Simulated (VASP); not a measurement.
Level of theory: PBEsol GGA, VASP's PBE PAW potentials (set 64) (plane waves; VASP). For the first row: Numerical set-up: 400 eV cut-off, 15×15×15 Γ-centred mesh, tetrahedra with Blöchl corrections, potentials V_sv Ge_d.

```
system                                                       energy (eV/atom)
-----------------------------------------------------------  ----------------
VGe₂ (relaxed from the MoSi2 structure, space group I4/mmm)           -6.7231
V (bcc)                                                               -9.6347
Ge (diamond)                                                          -4.9367
```

The references are the elements' solids at the same level; no temperature or zero-point terms are added.

### Question
What is the formation energy per atom of VGe$_{2}$ in this hypothetical MoSi2-type structure?

### Answer
The references average (1×(-9.6347) + 2×(-4.9367))/3 = -6.5027 eV, so the formation energy is -6.7231 − (-6.5027) = -0.220 eV/atom.
